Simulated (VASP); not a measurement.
```
CELL_PARAMETERS angstrom
      1.97980    -3.42911     0.00000
      1.97980     3.42911     0.00000
      0.00000     0.00000     6.25222
ATOMIC_POSITIONS crystal
  Sn 0.00000 0.00000 0.00000
  Se 0.33333 0.66667 0.25502
  Se 0.66667 0.33333 0.74498
```

These are vdW-DF2, VASP's PBE PAW potentials (set 64) (plane waves; VASP) values and carry that method's errors. Settings: 520 eV cut-off, 6×6×4 Γ-centred mesh, Gaussian smearing of 0.050 eV, potentials Sn_d Se.

Task: The ions and cell shape at fixed volume are relaxed. What does this cell relax into?

Result: 
```
CELL_PARAMETERS angstrom
      2.01504    -3.49014     0.00000
      2.01504     3.49014     0.00000
      0.00000     0.00000     6.03546
ATOMIC_POSITIONS crystal
  Sn 0.00000 0.00000 0.00000
  Se 0.33333 0.66667 0.26835
  Se 0.66667 0.33333 0.73165
```
Space group P-3m1 (164), at a tolerance of 0.03 Å.

Task: How much energy does the relaxation gain?

Result: The energy (σ→0) changes by -10.9 meV/atom, in 8 ionic steps.

The compound is SnSe2 in the 1T layered structure. This cell is one point of a volume scan, at 0.94 of the reference volume. Symmetry was kept, so distortions that lower it aren't found. The k-mesh is coarse (spacing up to 0.30 per Å, 2π included), so the numbers may not be converged in it.
